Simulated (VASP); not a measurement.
```
CELL_PARAMETERS angstrom
      4.18579     0.00000     0.00000
     -2.09289     3.62500     0.00000
      0.00000     0.00000     6.67371
ATOMIC_POSITIONS crystal
  Gd 0.00000 0.00000 0.00000
  Al 0.66667 0.33333 0.35852
  Al 0.33333 0.66667 0.64148
  Si 0.66667 0.33333 0.73685
  Si 0.33333 0.66667 0.26315
```

These are PBEsol GGA, VASP's PBE PAW potentials (set 64) (plane waves; VASP) values and carry that method's errors. Run with 300 eV cut-off, 8×8×5 Γ-centred mesh, Gaussian smearing of 0.14 eV, potentials Gd Al Si.

At this cut-off the stress carries a Pulay error, which pulls relaxed volumes low. The run has a spin-polarised start. With one Gd per cell the order is ferromagnetic by construction; antiferromagnetic orders, which need a larger cell, were not tried.

Problem. What does the run give for the cell moment, energy per atom (σ→0), pressure, largest force, band gap (on the k-mesh) with the smallest direct gap where there is one?

Solution. 
```yaml
band gap (on the k-mesh): none (metal, semimetal or under 0.01 eV)
cell_moment: 7.03 μB
energy per atom (σ→0): -6.729 eV/atom
pressure: -1.38 GPa
largest_force: 0.251 eV/Å
```

Problem. Give the moment on each site (PAW-sphere projection).

Solution. 
```json
[
 {"site": "Gd1", "moment (μB)": "6.78"},
 {"site": "Al2", "moment (μB)": "0.00"},
 {"site": "Al3", "moment (μB)": "0.00"},
 {"site": "Si4", "moment (μB)": "-0.01"},
 {"site": "Si5", "moment (μB)": "-0.01"}
]
```

Total energies compare only between runs with the same potentials, cut-off and functional.

The structure comes from a computed database's Al2GdSi2 entry (P-3m1); how it stands against other phases isn't given here. The cell was not relaxed at this level.
